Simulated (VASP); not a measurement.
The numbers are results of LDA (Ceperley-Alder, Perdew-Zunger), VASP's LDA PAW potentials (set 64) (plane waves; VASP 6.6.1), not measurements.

VASP input:

File POSCAR:
```
TiS2
1
    1.6554682877    -2.8673555250     0.0000000000
    1.6554682877     2.8673555250     0.0000000000
    0.0000000000     0.0000000000     5.4355355562
Ti S
1 2
Direct
  0.0000000000   0.0000000000   0.0000000000
  0.3333330000   0.6666670000   0.2620471397
  0.6666670000   0.3333330000   0.7379528603
```

File KPOINTS:
```
Automatic mesh
0
Gamma
11 11 6
0 0 0
```

INCAR:
```
SYSTEM = TiS2
PREC = Accurate
ENCUT = 520
EDIFF = 1E-7
NELM = 100
ALGO = Normal
LREAL = .FALSE.
LASPH = .TRUE.
ISMEAR = 1
SIGMA = 0.1
LMAXMIX = 4
LWAVE = .FALSE.
LCHARG = .FALSE.
ISIF = 4
IBRION = 2
NSW = 30
EDIFFG = -0.01
```

POTCAR, in this order: Ti_sv S (LDA.64 set). Program: vasp_std.

What VASP printed:

OSZICAR:
```
       N       E                     dE             d eps       ncg     rms          rms(c)
DAV:   1     0.204237380789E+03    0.20424E+03   -0.12056E+04  2688   0.153E+03
DAV:   2    -0.421697357793E+01   -0.20845E+03   -0.20648E+03  2912   0.388E+02
DAV:   3    -0.248039785092E+02   -0.20587E+02   -0.19905E+02  4232   0.107E+02
DAV:   4    -0.253240066406E+02   -0.52003E+00   -0.51985E+00  3368   0.178E+01
DAV:   5    -0.253459544056E+02   -0.21948E-01   -0.21947E-01  4408   0.318E+00    0.156E+01
DAV:   6    -0.231604532445E+02    0.21855E+01   -0.39003E+01  3608   0.517E+01    0.111E+01
DAV:   7    -0.222822157104E+02    0.87824E+00   -0.19805E+01  3792   0.327E+01    0.604E+00
DAV:   8    -0.220808229299E+02    0.20139E+00   -0.33152E+00  3464   0.147E+01    0.244E+00
DAV:   9    -0.220319411903E+02    0.48882E-01   -0.38646E-01  3592   0.528E+00    0.557E-01
DAV:  10    -0.220317481424E+02    0.19305E-03   -0.17415E-02  3184   0.121E+00    0.309E-01
DAV:  11    -0.220329257341E+02   -0.11776E-02   -0.12317E-02  4168   0.795E-01    0.279E-01
DAV:  12    -0.220317987302E+02    0.11270E-02   -0.58549E-03  3912   0.544E-01    0.715E-02
DAV:  13    -0.220317968801E+02    0.18501E-05   -0.11291E-04  3136   0.922E-02    0.294E-02
DAV:  14    -0.220317863640E+02    0.10516E-04   -0.58837E-05  4272   0.527E-02    0.901E-03
DAV:  15    -0.220317862064E+02    0.15763E-06   -0.13549E-06  2856   0.103E-02    0.385E-03
DAV:  16    -0.220317860839E+02    0.12247E-06   -0.15718E-06  3608   0.830E-03    0.151E-03
DAV:  17    -0.220317860752E+02    0.87493E-08   -0.50240E-08  1768   0.199E-03
   1 F= -.22031786E+02 E0= -.22031891E+02  d E =-.220318E+02
```

OUTCAR:
```
------------------------ aborting loop because EDIFF is reached ----------------------------------------
  FORCE on cell =-STRESS in cart. coord.  units (eV):
  Direction    XX          YY          ZZ          XY          YZ          ZX
  --------------------------------------------------------------------------------------
  Total        0.0198392      0.0198392      0.0410305      0.0000000     -0.0000000      0.0000000
  in kB        0.6159704      0.6159705      1.2739207      0.0000000     -0.0000000      0.0000000
  external PRESSURE =       0.8352872 kB  Pullay stress =       0.0000000 kB
  volume of cell :       51.60
      direct lattice vectors                 reciprocal lattice vectors
     1.655468288 -2.867355525  0.000000000     0.302029343 -0.174376702  0.000000000
     1.655468288  2.867355525  0.000000000     0.302029343  0.174376702  0.000000000
     0.000000000  0.000000000  5.435535556     0.000000000  0.000000000  0.183974512
  FREE ENERGIE OF THE ION-ELECTRON SYSTEM (eV)
  ---------------------------------------------------
  free  energy   TOTEN  =       -22.0317860752 eV

  energy  without entropy=      -22.0320998668  energy(sigma->0) =      -22.03189067

 reached required accuracy - stopping structural energy minimisation
```
(Selected blocks of OUTCAR.)

The compound is TiS2 in the 1T layered structure. It was relaxed first, which changed the volume by -10 %.
